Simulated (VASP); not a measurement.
Method: PBE GGA, VASP's PBE PAW potentials (set 64) (plane waves; VASP).

VASP ran on this input.

KPOINTS:
```
Regular mesh
0
gamma
3 3 2
0 0 0
```

**INCAR**
```
SYSTEM = Te2Pt
PREC = Accurate; ENCUT = 300; LREAL = F
LASPH = T
EDIFF = 1E-6; NELM = 100; ALGO = Normal
LMAXMIX = 6
ISMEAR = -1; SIGMA = 0.1
GGA = PE
ISIF = 2
LWAVE = F; LCHARG = F
```

**POSCAR**
```
Te2Pt
4.046970
  1.0000000000   0.0000000000   0.0000000000
 -0.5000000000   0.8660254462   0.0000000000
  0.0000000000   0.0000000000   1.3537140132
Te Pt
2 1
Cart
  0.5000005000   0.2886748601   1.0164497040
 -0.0000005000   0.5773505861   0.3372643092
  0.0000000000   0.0000000000   0.0000000000
```

POTCAR, in this order: Te Pt (PBE.64 set). Program: vasp_std.

The run wrote:

### OUTCAR
```
 ion  position               nearest neighbor table
   1  0.667  0.333  0.751-   3 2.71   3 2.71   3 2.71   2 3.59   2 3.59   2 3.59   2 3.61   2 3.61
                             2 3.61
   2  0.333  0.667  0.249-   3 2.71   3 2.71   3 2.71   1 3.59   1 3.59   1 3.59   1 3.61   1 3.61
                             1 3.61
   3  0.000  0.000  0.000-   1 2.71   2 2.71   1 2.71   2 2.71   1 2.71   2 2.71
  LATTYP: Found a hexagonal cell.
 ALAT       =     4.0469700000
 C/A-ratio  =     1.3537140132
 Subroutine PRICEL returns:
 Original cell was already a primitive cell.
 Subroutine GETGRP returns: Found 12 space group operations
The static configuration has the point symmetry D_3d.
The dynamic configuration has the point symmetry D_3d.
 Subroutine INISYM returns: Found 12 space group operations
 Subroutine IBZKPT returns following result:
 Found      6 irreducible k-points:

 Following reciprocal coordinates:
            Coordinates               Weight
  0.000000  0.000000  0.000000      1.000000
  0.333333  0.000000  0.000000      6.000000
  0.333333  0.333333  0.000000      2.000000
  0.000000  0.000000  0.500000      1.000000
  0.333333  0.000000  0.500000      6.000000
  0.333333  0.333333  0.500000      2.000000
   k-points           NKPTS =      6   k-points in BZ     NKDIM =      6   number of bands    NBANDS=     15
   number of dos      NEDOS =    301   number of ions     NIONS =      3
   total plane-waves  NPLWV =  18432
   dimension x,y,z NGX =    24 NGY =   24 NGZ =   32
   dimension x,y,z NGXF=    48 NGYF=   48 NGZF=   64
   ions per type =               2   1
   PREC   = accura    normal or accurate (medium, high low for compatibility)
   ISTART =      0    job   : 0-new  1-cont  2-samecut
   ICHARG =      2    charge: 1-file 2-atom 10-const
   ISPIN  =      1    spin polarized calculation?
   LNONCOLLINEAR =      F non collinear calculations
   LSORBIT =      F    spin-orbit coupling
   INIWAV =      1    electr: 0-lowe 1-rand  2-diag
   ENCUT  =  300.0 eV  22.05 Ry    4.70 a.u.   5.72  5.72  7.74*2*pi/ulx,y,z
   NELM   =    100;   NELMIN=  2; NELMDL= -5     # of ELM steps
   EDIFF  = 0.1E-05   stopping-criterion for ELM
   LREAL  =      F    real-space projection
   NLSPLINE    = F    spline interpolate recip. space projectors
   LMAXMIX     =    6 max onsite mixed and CHGCAR
   VOSKOWN=      0    Vosko Wilk Nusair interpolation
   EDIFFG = 0.1E-04   stopping-criterion for IOM
   NSW    =      0    number of steps for IOM
   NBLOCK =      1;   KBLOCK =      1    inner block; outer block
   IBRION =     -1    ionic relax: 0-MD 1-quasi-New 2-CG
   NFREE  =      0    steps in history (QN), initial steepest desc. (CG)
   ISIF   =      2    stress and relaxation
   ISYM   =      2    0-nonsym 1-usesym 2-fastsym
   TEIN   =    0.0    initial temperature
   TEBEG  =    0.0;   TEEND  =   0.0 temperature during run
   SMASS  =  -3.00    Nose mass-parameter (am)
   PSTRESS=    0.0 pullay stress
   NELECT =      22.0000    total number of electrons
   EFERMI =   0.00;   METHOD = LEGACY
   ISMEAR =    -1;   SIGMA  =   0.10  broadening in eV -4-tet -1-fermi 0-gaus
   IALGO  =     38    algorithm
   LDIAG  =      T    sub-space diagonalisation (order eigenvalues)
   IMIX   =      4    mixing-type and parameters
     AMIX     =   0.40;   BMIX     =  1.00
     AMIX_MAG =   1.60;   BMIX_MAG =  1.00
     AMIN     =   0.10
   GGA     = PE    functional components
   VOSKOWN =     0    Vosko Wilk Nusair interpolation
   LHFCALC =     F    Hartree Fock is set to
   LHFONE  =     F    Hartree Fock one center treatment
   AEXX    =    0.0000 exact exchange contribution
   IVDW    =     0    specifies the selected vdW correction
   LEPSILON=     F    determine dielectric tensor
   LRPA    =     F    only Hartree local field effects (RPA)
  energy-cutoff  :      300.00
...
```

### OSZICAR
```
       N       E                     dE             d eps       ncg     rms          rms(c)
DAV:   1     0.687535993212E+02    0.68754E+02   -0.67323E+03   211   0.765E+02
DAV:   2    -0.116234337695E+02   -0.80377E+02   -0.76729E+02   243   0.168E+02
DAV:   3    -0.140184352170E+02   -0.23950E+01   -0.23857E+01   215   0.322E+01
DAV:   4    -0.140527339389E+02   -0.34299E-01   -0.34298E-01   270   0.402E+00
DAV:   5    -0.140527982133E+02   -0.64274E-04   -0.64274E-04   222   0.169E-01    0.127E+01
DAV:   6    -0.137497571885E+02    0.30304E+00   -0.23669E+00   187   0.148E+01    0.862E+00
DAV:   7    -0.136459693261E+02    0.10379E+00   -0.56212E-01   187   0.759E+00    0.358E+00
DAV:   8    -0.136208559648E+02    0.25113E-01   -0.60562E-02   194   0.217E+00    0.926E-01
DAV:   9    -0.136193428049E+02    0.15132E-02   -0.10182E-02   201   0.950E-01    0.296E-01
DAV:  10    -0.136195094685E+02   -0.16666E-03   -0.13855E-03   215   0.305E-01    0.813E-02
DAV:  11    -0.136195109492E+02   -0.14806E-05   -0.94129E-05   243   0.889E-02    0.558E-02
DAV:  12    -0.136195097015E+02    0.12477E-05   -0.13905E-05   187   0.247E-02    0.273E-02
DAV:  13    -0.136195111415E+02   -0.14401E-05   -0.44931E-06   194   0.154E-02    0.845E-03
DAV:  14    -0.136195110171E+02    0.12443E-06   -0.69342E-07   111   0.666E-03
   1 F= -.13619511E+02 E0= -.13599143E+02  d E =-.407369E-01
```

File OUTCAR:
```
------------------------ aborting loop because EDIFF is reached ----------------------------------------
  FORCE on cell =-STRESS in cart. coord.  units (eV):
  Direction    XX          YY          ZZ          XY          YZ          ZX
  --------------------------------------------------------------------------------------
  Total        0.6694315      0.6694316      1.1241479      0.0000000      0.0000000      0.0000000
  in kB       13.8028644     13.8028658     23.1785625      0.0000000      0.0000000      0.0000000
  external PRESSURE =      16.9280976 kB  Pullay stress =       0.0000000 kB
  volume of cell :       77.70
      direct lattice vectors                 reciprocal lattice vectors
     4.046970000  0.000000000  0.000000000     0.247098446  0.142662348  0.000000000
    -2.023485000  3.504779000  0.000000000     0.000000000  0.285324695  0.000000000
     0.000000000  0.000000000  5.478440000     0.000000000  0.000000000  0.182533714
  FREE ENERGIE OF THE ION-ELECTRON SYSTEM (eV)
  ---------------------------------------------------
  free  energy   TOTEN  =       -13.6195110171 eV

  energy  without entropy=      -13.5787741432  energy(sigma->0) =      -13.59914258
```
(Selected blocks of OUTCAR.)

At this cut-off the stress carries a Pulay error, which pulls relaxed volumes low.

The structure comes from a computed database's Te2Pt entry; how it stands against other phases isn't given here. The cell was not relaxed at this level. The k-mesh is coarse (spacing up to 0.60 per Å, 2π included), so the numbers may not be converged in it. The run is one of a series of settings (KPOINTS 3×3×2 Γ-centred mesh against the base run), some of them coarse on purpose.
